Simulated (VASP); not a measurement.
TlBr (CsCl type) is relaxed at rising pressure, each step from the one before. Symmetry mostly holds the structure type, and other phases were not tried. The mesh follows the cell, and a change of mesh leaves a small step in the series.

Consider the following.

```cif
data_BrTl
_chemical_formula_sum 'Tl1 Br1'
_space_group_name_H-M_alt 'Pm-3m'
_space_group_IT_number 221
_space_group_name_Hall '-P 4 2 3'
_cell_length_a 4.04573
_cell_length_b 4.04573
_cell_length_c 4.04573
_cell_angle_alpha 90.000
_cell_angle_beta 90.000
_cell_angle_gamma 90.000
loop_
_atom_site_label
_atom_site_type_symbol
_atom_site_symmetry_multiplicity
_atom_site_Wyckoff_symbol
_atom_site_fract_x
_atom_site_fract_y
_atom_site_fract_z
_atom_site_occupancy
Tl1 Tl 1 a 0.00000 0.00000 0.00000 1
Br1 Br 1 b 0.50000 0.50000 0.50000 1
```

These are PBE GGA, VASP's PBE PAW potentials (set 64) (plane waves; VASP) values and carry that method's errors. Run with 500 eV cut-off, 7×7×7 Γ-centred mesh, Gaussian smearing of 0.050 eV (at 45 GPa, where the gap has closed, a denser mesh and first-order Methfessel–Paxton smearing of 0.1 eV), potentials Tl_d Br.

```tsv
P (GPa)	V (Å³/atom)	H − H(0) (eV/atom)	space group	k-mesh
0	33.11	0.000	Pm-3m	7×7×7
5	28.19	0.947	Pm-3m	7×7×7
10	…	…	Pm-3m	7×7×7
20	22.71	3.284	Pm-3m	7×7×7
30	20.86	4.641	Pm-3m	8×8×8
45	…	…	Pm-3m	11×11×11
```

**Question.** Some entries are withheld; supply them.

**Answer.** 
- 10, V (Å³/atom): 25.63
- 10, H − H(0) (eV/atom): 1.784
- 45, V (Å³/atom): 19.05
- 45, H − H(0) (eV/atom): 6.506

Pressures at which the relaxation failed are left out.

The compound is TlBr in the CsCl type structure.
